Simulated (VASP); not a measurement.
# LaP under strain

How does the pressure of LaP answer to a change of volume? The bands are shown for each cell. All runs use PBEsol. Left out of this account: 1 further run (self-consistent run: a reference on another mesh). The start is a cell from a database of measured crystal structures.

Program: VASP 6.6.1. Level of theory: PBEsol; plane waves and PAW (La, P). Results are calculated unless marked as measured.

## (1) The structure

Symmetry: Fm-3m, No. 225, cubic system. Conventional cell: a = 6.025 Å, b = 6.025 Å, c = 6.025 Å, α = 90.00°, β = 90.00°, γ = 90.00°. Nearest to La lie 6 P at 3.01 Å. Nearest to P lie 6 La at 3.01 Å. Farther neighbours are not listed.

Structure file:

```cif
data_structure
_symmetry_space_group_name_H-M 'P 1'
_symmetry_Int_Tables_number 1
_cell_length_a 4.2603
_cell_length_b 4.2603
_cell_length_c 4.2603
_cell_angle_alpha 60.000
_cell_angle_beta 60.000
_cell_angle_gamma 60.000
_cell_volume 54.68
loop_
_atom_site_label
_atom_site_type_symbol
_atom_site_fract_x
_atom_site_fract_y
_atom_site_fract_z
_atom_site_occupancy
La1 La 0.00000 0.00000 0.00000 1
P2 P 0.50000 0.50000 0.50000 1
```

## (2) Bands, cell as listed

Levels along the symmetry lines show where the bands peak and cross; KPOINTS_OPT computes them in the converged potential. PBEsol restores the gradient expansion of exchange and is tuned for the cells of solids.

Contents of INCAR:

```
SYSTEM = LaP
PREC = Accurate
ENCUT = 400
EDIFF = 1E-06
NELM = 100
ISMEAR = -1
SIGMA = 0.05
LREAL = .FALSE.
ALGO = Normal
GGA = PS
NBANDS = 20
LASPH = .TRUE.
LORBIT = 11
LWAVE = .FALSE.
LCHARG = .FALSE.
KPAR = 2
```

Contents of POSCAR:

```
LaP
1.0
    0.0000000000      3.0125000000      3.0125000000
    3.0125000000      0.0000000000      3.0125000000
    3.0125000000      3.0125000000      0.0000000000
La P
1 1
Direct
    0.0000000000      0.0000000000      0.0000000000
    0.5000000000      0.5000000000      0.5000000000
```

Contents of KPOINTS:

```
Automatic mesh
0
Gamma
11 11 11
0 0 0
```

Contents of KPOINTS_OPT:

```
Line mode
16
Line-mode
Reciprocal
  0.00000000   0.00000000   0.00000000 GAMMA
  0.50000000   0.00000000   0.50000000 X

  0.50000000   0.00000000   0.50000000 X
  0.50000000   0.25000000   0.75000000 W

  0.50000000   0.25000000   0.75000000 W
  0.37500000   0.37500000   0.75000000 K

  0.37500000   0.37500000   0.75000000 K
  0.00000000   0.00000000   0.00000000 GAMMA

  0.00000000   0.00000000   0.00000000 GAMMA
  0.50000000   0.50000000   0.50000000 L

  0.50000000   0.50000000   0.50000000 L
  0.62500000   0.25000000   0.62500000 U

  0.62500000   0.25000000   0.62500000 U
  0.50000000   0.25000000   0.75000000 W

  0.50000000   0.25000000   0.75000000 W
  0.50000000   0.50000000   0.50000000 L

  0.50000000   0.50000000   0.50000000 L
  0.37500000   0.37500000   0.75000000 K

  0.62500000   0.25000000   0.62500000 U
  0.50000000   0.00000000   0.50000000 X
```

Potentials, in the order of the species: La and P (PBE family, release 64).

The run is started by

```
> mpirun -np 2 vasp_std
```

The log of the run:

```text
[banner, memory and clock lines left out]
running    2 mpi-ranks, on    1 nodes
 distrk:  each k-point on    1 cores,    2 groups
 distr:  one band on    1 cores,    1 groups

 POSCAR found type information on POSCAR LaP
 POSCAR found :  2 types and       2 ions
|                                                                             |
|               ----> ADVICE to this user running VASP <----                  |
|                                                                             |
|     You enforced a specific xc type in the INCAR file but a different       |
|     [... a line on the potential file left out ...]
|     I HOPE YOU KNOW WHAT YOU ARE DOING!                                     |
|                                                                             |

 LDA part: xc-table for (Slater+PW92), standard interpolation
 POSCAR, INCAR and KPOINTS ok, starting setup
 FFT: planning ... GRIDC
 FFT: planning ... GRID_SOFT
 FFT: planning ... GRID
 WAVECAR not read
 entering main loop
       N       E                     dE             d eps       ncg     rms          rms(c)
DAV:   1     0.107821124168E+03    0.10782E+03   -0.46706E+03  2336   0.835E+02
DAV:   2    -0.156491367905E+01   -0.10939E+03   -0.91574E+02  2412   0.165E+02
DAV:   3    -0.135732294067E+02   -0.12008E+02   -0.11483E+02  2676   0.662E+01
DAV:   4    -0.145254980479E+02   -0.95227E+00   -0.94705E+00  3948   0.157E+01
DAV:   5    -0.145339092671E+02   -0.84112E-02   -0.84055E-02  2988   0.145E+00    0.391E+00
DAV:   6    -0.142341978408E+02    0.29971E+00   -0.58319E-01  3556   0.328E+00    0.253E+00
DAV:   7    -0.142206173586E+02    0.13580E-01   -0.61233E-02  3116   0.122E+00    0.130E+00
DAV:   8    -0.142201108152E+02    0.50654E-03   -0.19365E-02  2980   0.110E+00    0.237E-01
DAV:   9    -0.142203610257E+02   -0.25021E-03   -0.19196E-03  3612   0.351E-01    0.137E-01
DAV:  10    -0.142206486533E+02   -0.28763E-03   -0.91812E-04  3368   0.162E-01    0.407E-02
DAV:  11    -0.142207415585E+02   -0.92905E-04   -0.46242E-04  3852   0.909E-02    0.246E-02
DAV:  12    -0.142207466820E+02   -0.51235E-05   -0.11444E-05  3064   0.123E-02    0.249E-02
DAV:  13    -0.142207476557E+02   -0.97363E-06   -0.54162E-07  1900   0.461E-03
   1 F= -.14220748E+02 E0= -.14219909E+02  d E =-.167742E-02
 Start KPOINTS_OPT (optional k-point list driver)
k-point batch [1-56\160]
       N       E                     dE             ncg
DAV:   1     0.225885736549E+04   -0.20171E+05     2372
DAV:   2    -0.361991613456E+04   -0.58788E+04     2480
DAV:   3    -0.428278008795E+04   -0.66286E+03     2808
DAV:   4    -0.433185537697E+04   -0.49075E+02     3720
DAV:   5    -0.433260896933E+04   -0.75359E+00     3164
DAV:   6    -0.433263935053E+04   -0.30381E-01     3632
DAV:   7    -0.433263991751E+04   -0.56698E-03     3124
DAV:   8    -0.433263996478E+04   -0.47271E-04     3136
DAV:   9    -0.433263996548E+04   -0.70447E-06     1812
[...]
k-point batch [113-160\160]
       N       E                     dE             ncg
DAV:   1     0.570153578985E+04   -0.20349E+05     2028
DAV:   2     0.700129897919E+03   -0.50014E+04     2152
DAV:   3     0.186694148453E+03   -0.51344E+03     2336
DAV:   4     0.148169590068E+03   -0.38525E+02     3392
DAV:   5     0.147676275147E+03   -0.49331E+00     2636
DAV:   6     0.147655144971E+03   -0.21130E-01     3260
DAV:   7     0.147654652595E+03   -0.49238E-03     2588
DAV:   8     0.147654606413E+03   -0.46182E-04     3068
DAV:   9     0.147654605809E+03   -0.60427E-06     1524
```

Wall time 25 s (2 MPI ranks of Intel Xeon 6975P-C (Granite Rapids), shared host); peak memory 0.39 GiB.

Lines that name or quote the potential files are left out of all logs, and their timing lines are given in words.

From OUTCAR (step 2):

```text
ion  position               nearest neighbor table
   1  0.000  0.000  0.000-   2 3.01   2 3.01   2 3.01   2 3.01   2 3.01   2 3.01
   2  0.500  0.500  0.500-   1 3.01   1 3.01   1 3.01   1 3.01   1 3.01   1 3.01

  LATTYP: Found a face centered cubic cell.
 ALAT       =     6.0250000000

 Subroutine GETGRP returns: Found 48 space group operations
 (whereof 48 operations were pure point group operations)

The static configuration has the point symmetry O_h .

 Found     56 irreducible k-points:

   k-points           NKPTS =     56   k-points in BZ     NKDIM =     56   number of bands    NBANDS=     20

   dimension x,y,z NGX =    28 NGY =   28 NGZ =   28
   dimension x,y,z NGXF=    56 NGYF=   56 NGZF=   56

   ENCUT  =  400.0 eV  29.40 Ry    5.42 a.u.   6.95  6.95  6.95*2*pi/ulx,y,z

   NELECT =      16.0000    total number of electrons

 k-points in reciprocal lattice and weights: Automatic mesh
   0.00000000  0.00000000  0.00000000       0.001
   0.09090909  0.00000000  0.00000000       0.006
   0.18181818  0.00000000  0.00000000       0.006
   0.27272727  0.00000000  0.00000000       0.006
   0.36363636  0.00000000  0.00000000       0.006
   0.45454545  0.00000000  0.00000000       0.006
   0.09090909  0.09090909  0.00000000       0.005
   0.18181818  0.09090909  0.00000000       0.018
   0.27272727  0.09090909  0.00000000       0.018
[...]
-0.36363636  0.45454545  0.18181818       0.018
  -0.27272727  0.45454545  0.18181818       0.018

 average (electrostatic) potential at core
       1 -96.7157       2 -80.4120

 E-fermi :   6.3819

 k-point     1 :       0.0000    0.0000    0.0000
  band No.  band energies     occupation
      1     -25.3614      2.00000
      2      -8.8778      2.00000
      3      -8.8778      2.00000
      4      -8.8778      2.00000
      5      -2.8038      2.00000
      6       6.4685      0.30055
      7       6.4685      0.30055
      8       6.4685      0.30055
      9       8.0957      0.00000
     10       8.0957      0.00000
    ...

 k-point     2 :       0.0909    0.0000    0.0000
  band No.  band energies     occupation
    ...
      4      -8.8820      2.00000
      5      -2.6894      2.00000
      6       6.0618      1.99669
      7       6.2104      1.93718
      8       6.2105      1.93718
      9       8.1085      0.00000
     10       8.2167      0.00000
     11       8.2167      0.00000
     12       9.1481      0.00000
     13       9.1481      0.00000
    ...

 k-point     3 :       0.1818    0.0000    0.0000
  band No.  band energies     occupation
    ...
      4      -8.8933      2.00000
      5      -2.3828      2.00000
      6       5.2349      2.00000
      7       5.7049      2.00000
      8       5.7049      2.00000
      9       8.1543      0.00000
     10       8.5137      0.00000
     11       8.5137      0.00000
     12       9.3666      0.00000
     13       9.3666      0.00000
    ...

  Total       -0.6213311     -0.6213311     -0.6213311      0.0000000      0.0000000     -0.0000000
  in kB      -18.2063333    -18.2063333    -18.2063333      0.0000000      0.0000000     -0.0000000
  external PRESSURE =     -18.2063333 kB  Pullay stress =       0.0000000 kB

  energy-cutoff  :      400.00
  volume of cell :       54.68
      direct lattice vectors                 reciprocal lattice vectors
     0.000000000  3.012500000  3.012500000    -0.165975104  0.165975104  0.165975104
     3.012500000  0.000000000  3.012500000     0.165975104 -0.165975104  0.165975104
     3.012500000  3.012500000  0.000000000     0.165975104  0.165975104 -0.165975104

 POSITION                                       TOTAL-FORCE (eV/Angst)
 -----------------------------------------------------------------------------------
      0.00000      0.00000      0.00000        -0.000000      0.000000     -0.000000
      3.01250      3.01250      3.01250         0.000000     -0.000000      0.000000
 -----------------------------------------------------------------------------------
    total drift:                                0.000000      0.000000      0.000000

  FREE ENERGIE OF THE ION-ELECTRON SYSTEM (eV)
  ---------------------------------------------------
  free  energy   TOTEN  =       -14.2207476557 eV

  energy  without entropy=      -14.2190702347  energy(sigma->0) =      -14.21990895

 total charge
# of ion       s       p       d       f       tot
--------------------------------------------------
    1        2.034   5.650   0.677   0.128   8.489
    2        1.036   1.490   0.000   0.000   2.527
--------------------------------------------------
tot          3.070   7.141   0.677   0.128  11.016

[... 3 further parts left out ...]
```

Spin-orbit coupling is off here; with elements this heavy it splits and shifts levels by tenths of an eV or more. The PAW data sets were made with PBE, which is usual practice but a small mismatch for other functionals.

This step gave:

* SCF cycles: 13
* electrons: 16
* bands: 20
* irreducible k-points: 56
* symmetry operations: 48
* free energy (TOTEN): -14.22 eV
* energy at zero smearing: -14.22 eV
* Fermi energy: 6.382 eV
* pressure: -1.821 GPa
* metallic: yes

The electronic bands at the labelled points (eV, zero at the Fermi level; # counts the bands kept):

```tsv
point	#1	#2	#3	#4	#5	#6	#7	#8
Γ	-9.18	0.09	0.09	0.09	1.71	1.71	1.71	2.59
0.47 of the way	-8.60	-1.98	-0.26	-0.26	0.61	2.80	2.80	2.81
X	-8.79	-0.93	-0.18	-0.13	-0.13	2.97	3.01	3.09
0.47 of the way	-8.62	-0.98	-0.92	-0.78	0.86	2.88	3.00	3.08
W	-8.38	-1.70	-1.02	-1.02	2.21	2.21	3.04	3.04
0.47 of the way	-8.40	-1.66	-1.03	-1.00	1.68	2.62	3.00	3.05
K	-8.41	-1.64	-1.03	-0.94	1.32	2.87	2.89	3.05
0.47 of the way	-8.23	-2.29	-1.44	-0.82	2.10	2.36	2.83	2.92
Γ	-9.18	0.09	0.09	0.09	1.71	1.71	1.71	2.59
0.47 of the way	-8.53	-1.63	-0.96	-0.96	1.84	2.33	2.33	3.04
L	-7.67	-3.11	-1.70	-1.70	2.50	2.82	2.82	3.12
0.53 of the way	-8.01	-2.52	-1.42	-1.35	2.21	2.73	2.83	3.06
U	-8.41	-1.64	-1.03	-0.94	1.32	2.87	2.89	3.05
0.47 of the way	-8.40	-1.66	-1.03	-0.99	1.60	2.67	2.99	3.05
W	-8.38	-1.70	-1.02	-1.02	2.21	2.21	3.04	3.04
0.53 of the way	-8.01	-2.52	-1.41	-1.35	2.34	2.56	2.89	3.06
L	-7.67	-3.11	-1.70	-1.70	2.50	2.82	2.82	3.12
0.47 of the way	-7.94	-2.65	-1.48	-1.42	2.31	2.73	2.83	3.07
K	-8.41	-1.64	-1.03	-0.94	1.32	2.87	2.89	3.05
jump to U	-8.41	-1.64	-1.03	-0.94	1.32	2.87	2.89	3.05
0.47 of the way	-8.67	-0.96	-0.90	-0.44	0.53	2.95	2.97	3.07
X	-8.79	-0.93	-0.18	-0.13	-0.13	2.97	3.01	3.09
```

Of the projections kept (La, P), the largest for each band there; the rest of the weight can lie on other orbitals:

```tsv
point	#1	#2	#3	#4	#5	#6	#7	#8
Γ	P 0.92	P 0.64	P 0.64	P 0.64	La 1.00	La 1.00	La 1.00	La 1.00
X	P 0.91	P 0.69	La 1.00	P 0.69	P 0.69	La 1.00	La 0.99	La 1.00
W	P 0.86	P 0.63	P 0.59	P 0.59	La 0.91	La 0.91	La 1.00	La 1.00
K	P 0.87	P 0.58	P 0.63	P 0.62	La 0.87	La 0.98	La 1.00	La 1.00
Γ	P 0.92	P 0.64	P 0.64	P 0.64	La 1.00	La 1.00	La 1.00	La 1.00
L	P 0.82	P 0.59	P 0.57	P 0.57	La 1.00	La 1.00	La 1.00	La 1.00
```

There is no gap at this level.

[end of part 1 of 4]

[Lines on the potential files, build, host, timing and source positions are cut from VASP's logs without a mark.]

[Logs are printed without paths, hosts, clocks, repeated set-up lines and the standing remarks that a program may print on its own settings, such as how far it seeks lower states.]

[Hosts, paths, dates, database ids (printed as entryN), source tags and the programs' standing remarks are cut or masked in the printed files.]

[A measured line is paired with the nearest computed mode of its activity, which favours agreement.]

[In band tables of VASP the shares of atoms and orbitals are scaled to a sum of 1 inside the atoms' spheres.]
